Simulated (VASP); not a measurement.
# Be3Pd (P6/mmm) in VASP: further runs, part 2 of 2

VASP 6.6.1. Earlier steps stand in the parts before.

## 3. Relaxation of cell and atoms, PBE

The input, INCAR:

```
ALGO = Normal ; EDIFF = 1E-7
EDIFFG = -0.01 ; ENCUT = 600
GGA = PE ; GGA_COMPAT = False
IBRION = 2 ; ISIF = 3
ISMEAR = 0 ; LASPH = True
LCHARG = False ; LREAL = False
LWAVE = False ; NELM = 120
NELMIN = 4 ; NSW = 100
PREC = Accurate ; SIGMA = 0.1
```

The input, KPOINTS:

```
k-points
0
Gamma
  15 15 12
```

The input, POSCAR:

```
Be3Pd
1.0
    3.9650100346      0.0000000000      0.0000000000
   -1.9825050173      3.4337994162      0.0000000000
    0.0000000000      0.0000000000      4.3237482177
Be Pd
3 1
Direct
    0.0000000000      0.0000000000      0.5000000000
    0.3333333333      0.6666666667      0.0000000000
    0.6666666667      0.3333333333      0.0000000000
    0.0000000000      0.0000000000      0.0000000000
```

Potentials or basis: VASP PAW PBE potentials, release 64 (Be, Pd).

On the command line:

```bash
$ cat potpaw_PBE.64/Be/POTCAR potpaw_PBE.64/Pd/POTCAR > POTCAR
$ mpirun -np 1 vasp_std > vasp.out
```

OUTCAR:

```text
EDIFF = 1E-7
   EDIFFG = -0.01
   ENCUT = 600
   GGA = PE
   IBRION = 2
   ISIF = 3
   ISMEAR = 0
   LASPH = True
   LREAL = False
   NELM = 120
   NELMIN = 4
   NSW = 100
   PREC = Accurate

 ion  position               nearest neighbor table
   1  0.000  0.000  0.500-   4 2.16   4 2.16
   2  0.333  0.667  0.000-   3 2.29   4 2.29   3 2.29   4 2.29   4 2.29   3 2.29
   3  0.667  0.333  0.000-   2 2.29   4 2.29   2 2.29   4 2.29   4 2.29   2 2.29
   4  0.000  0.000  0.000-   1 2.16   1 2.16   3 2.29   2 2.29   2 2.29   3 2.29   3 2.29   2 2.29

  LATTYP: Found a hexagonal cell.
 ALAT       =     3.9650100346
 C/A-ratio  =     1.0904759837

  Lattice vectors:

 A1 = (   3.9650100346,   0.0000000000,   0.0000000000)
 A2 = (  -1.9825050173,   3.4337994162,   0.0000000000)
 A3 = (   0.0000000000,   0.0000000000,   4.3237482177)

Analysis of symmetry for initial positions (statically):
=====================================================================
 Subroutine PRICEL returns:
 Original cell was already a primitive cell.

 Routine SETGRP: Setting up the symmetry group for a
 hexagonal supercell.

 Subroutine GETGRP returns: Found 24 space group operations
 (whereof 24 operations were pure point group operations)
 out of a pool of 24 trial point group operations.

The static configuration has the point symmetry D_6h.

Analysis of symmetry for dynamics (positions and initial velocities):
=====================================================================
 Subroutine PRICEL returns:
 Original cell was already a primitive cell.

 Routine SETGRP: Setting up the symmetry group for a
 hexagonal supercell.

 Subroutine GETGRP returns: Found 24 space group operations
 (whereof 24 operations were pure point group operations)
 out of a pool of 24 trial point group operations.

The dynamic configuration has the point symmetry D_6h.

 Subroutine INISYM returns: Found 24 space group operations
 (whereof 24 operations are pure point group operations),
 and found     1 'primitive' translations

[... 127 lines left out ...]
   LEPSILON=     F    determine dielectric tensor
   LRPA    =     F    only Hartree local field effects (RPA)
 conjugate gradient relaxation of ions
 non-spin polarized calculation
 Gauss-broadening in eV      SIGMA  =   0.10
  energy-cutoff  :      600.00
  volume of cell :       58.87
 maximum number of plane-waves:      1986
 NGX is ok and might be reduce to    32
   NGX = 15   NGY = 15   NGZ = 17

 number of electron      15.9999997 magnetization

 Free energy of the ion-electron system (eV)
  ---------------------------------------------------
  ext. energy  EPLUGINS =         0.00000000
  ---------------------------------------------------
  free energy    TOTEN  =       -15.51384687 eV

  energy without entropy =      -15.50835200  energy(sigma->0) =      -15.51109943

 E-fermi :   4.0090     XC(G=0):  -9.4746

 val. band max:        3.9975421003   @ k =   0.2667   0.1333   0.2500
 cond. band min:       4.0188804063   @ k =   0.2667   0.0000   0.3333
 fundamental gap:      0.0213383060
 Fermi energy:         4.0089777794

 k-point     1 :       0.0000    0.0000    0.0000
  band No.  band energies     occupation
      1      -3.5419      2.00000
      2      -0.9953      2.00000
      3      -0.9077      2.00000
      4      -0.9077      2.00000
      5       0.6191      2.00000
      6       0.6191      2.00000
      7       2.9693      2.00000
      8       6.8408      0.00000
      9       6.8408      0.00000
     10       7.5504      0.00000
     11       9.1356      0.00000
     12       9.1356      0.00000
[... 331 lines left out ...]
 k-point    24 :       0.4000    0.2000    0.0000
  band No.  band energies     occupation
      1      -1.3018      2.00000
      2      -0.7977      2.00000
      3      -0.4997      2.00000
      4       0.0865      2.00000
      5       0.3330      2.00000
      6       0.3800      2.00000
      7       0.8607      2.00000
      8       2.4203      2.00000
      9       5.8261      0.00000
     10       7.7058      0.00000
     11       8.4367      0.00000
     12       8.6622      0.00000

 [... further k-points ...]
[... 5 lines left out ...]
  --------------------------------------------------------------------------------------
  -------------------------------------------------------------------------------------
  Total       -0.0049943     -0.0049943      0.0349633      0.0000000     -0.0000000      0.0000000
  in kB       -0.1359277     -0.1359277      0.9515764      0.0000000     -0.0000000      0.0000000
  external PRESSURE =       0.2265737 kB  Pullay stress =       0.0000000 kB

 VOLUME and BASIS-vectors are now :
 -----------------------------------------------------------------------------
  energy-cutoff  :      600.00
  volume of cell :       58.87
      direct lattice vectors                 reciprocal lattice vectors
     3.965010035  0.000000000  0.000000000     0.252206171  0.145611301  0.000000000
    -1.982505017  3.433799416  0.000000000     0.000000000  0.291222602  0.000000000
     0.000000000  0.000000000  4.323748218     0.000000000  0.000000000  0.231280812

 POSITION                                       TOTAL-FORCE (eV/Angst)
 -----------------------------------------------------------------------------------
      0.00000      0.00000      2.16187        -0.000000      0.000000      0.000000
     -0.00000      2.28920      0.00000        -0.000000      0.000000      0.000000
      1.98251      1.14460      0.00000         0.000000     -0.000000     -0.000000
      0.00000      0.00000      0.00000        -0.000000      0.000000      0.000000
 -----------------------------------------------------------------------------------
    total drift:                                0.000000     -0.000000     -0.000000

  FREE ENERGIE OF THE ION-ELECTRON SYSTEM (eV)
  ---------------------------------------------------
  free  energy   TOTEN  =       -15.5138468665 eV

  energy  without entropy=      -15.5083520022  energy(sigma->0) =      -15.51109943

 reached required accuracy - stopping structural energy minimisation
```

OSZICAR:

```text
N       E                     dE             d eps       ncg     rms          rms(c)
DAV:   1     0.629006451866E+02    0.62901E+02   -0.71485E+03  4536   0.126E+03
DAV:   2    -0.138502325532E+02   -0.76751E+02   -0.69276E+02  5048   0.220E+02
DAV:   3    -0.167132520557E+02   -0.28630E+01   -0.27546E+01  6012   0.493E+01
DAV:   4    -0.167545482809E+02   -0.41296E-01   -0.41245E-01  5596   0.604E+00
DAV:   5    -0.167554361350E+02   -0.88785E-03   -0.88754E-03  6020   0.931E-01    0.876E+00
DAV:   6    -0.158227351982E+02    0.93270E+00   -0.66783E+00  5676   0.283E+01    0.218E+00
DAV:   7    -0.155706815715E+02    0.25205E+00   -0.11588E+00  5476   0.125E+01    0.168E+00
DAV:   8    -0.155202296421E+02    0.50452E-01   -0.69166E-02  5632   0.248E+00    0.652E-01
DAV:   9    -0.155139542399E+02    0.62754E-02   -0.24896E-02  5512   0.172E+00    0.184E-01
DAV:  10    -0.155137814375E+02    0.17280E-03   -0.29378E-03  5744   0.628E-01    0.427E-02
DAV:  11    -0.155138490921E+02   -0.67655E-04   -0.23642E-04  5384   0.178E-01    0.193E-02
DAV:  12    -0.155138461936E+02    0.28985E-05   -0.31050E-05  5744   0.665E-02    0.358E-03
DAV:  13    -0.155138468153E+02   -0.62168E-06   -0.23591E-06  5396   0.124E-02    0.168E-03
DAV:  14    -0.155138468665E+02   -0.51157E-07   -0.20996E-07  4856   0.469E-03
   1 F= -.15513847E+02 E0= -.15511099E+02  d E =-.155138E+02
```

It took 47 s on 1 thread of Intel Xeon 6975P-C (Granite Rapids), shared host; peak memory 0.33 GiB.

Results:

```yaml
Free_energy: -15.5138 eV
Pressure_after_relaxing: 0.0 GPa
Band_gap_on_the_k_mesh: zero (band 8 reaches 8.80 eV, above the bottom of band 9 at 2.83 eV)
```

Final structure:
```yaml
crystal:
  lattice:
    - [3.96501, 0.00000, 0.00000]
    - [-1.98251, 3.43380, 0.00000]
    - [0.00000, 0.00000, 4.32375]
  atoms:
    - { symbol: Be, position: [0.00000, 0.00000, 0.50000] }
    - { symbol: Be, position: [0.33333, 0.66667, 0.00000] }
    - { symbol: Be, position: [0.66667, 0.33333, 0.00000] }
    - { symbol: Pd, position: [0.00000, 0.00000, 0.00000] }
```

Caveat: the relaxation stopped at its first step, so nothing moved.
